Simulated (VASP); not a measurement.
OSZICAR of a VASP run on PbI2:

### OSZICAR
```
       N       E                     dE             d eps       ncg     rms          rms(c)
DAV:   1    -0.990828823513E+01   -0.99083E+01   -0.22659E-03   702   0.655E-01    0.389E-02
DAV:   2    -0.990824708746E+01    0.41148E-04   -0.99216E-05   794   0.654E-02    0.637E-03
DAV:   3    -0.990823539948E+01    0.11688E-04   -0.27457E-05   850   0.278E-02    0.766E-03
DAV:   4    -0.990823076277E+01    0.46367E-05   -0.45531E-06   842   0.104E-02    0.170E-03
DAV:   5    -0.990822892986E+01    0.18329E-05   -0.13861E-06   678   0.481E-03    0.132E-03
DAV:   6    -0.990823095395E+01   -0.20241E-05   -0.27934E-07   444   0.246E-03    0.713E-04
DAV:   7    -0.990823359026E+01   -0.26363E-05   -0.26285E-07   498   0.200E-03    0.441E-04
DAV:   8    -0.990823624104E+01   -0.26508E-05   -0.13423E-07   626   0.161E-03    0.279E-04
DAV:   9    -0.990823818081E+01   -0.19398E-05   -0.13931E-07   584   0.117E-03    0.181E-04
DAV:  10    -0.990823856760E+01   -0.38679E-06   -0.13311E-08   458   0.483E-04
   1 F= -.99082386E+01 E0= -.99082386E+01  d E =-.144208E-10
```

Which electronic solver shows in the log?

It is blocked Davidson (ALGO = Normal, or the opening steps of other solvers). The INCAR had ALGO = Normal.

Can the final energy be trusted as converged?

The run converged. It stopped with EDIFF = 1E-6, NELM = 100 (LDA (Ceperley-Alder, Perdew-Zunger), plane waves, VASP's LDA PAW potentials (set 64)).

The cell is a sheet with vacuum, built from PbI2 (1T layered).
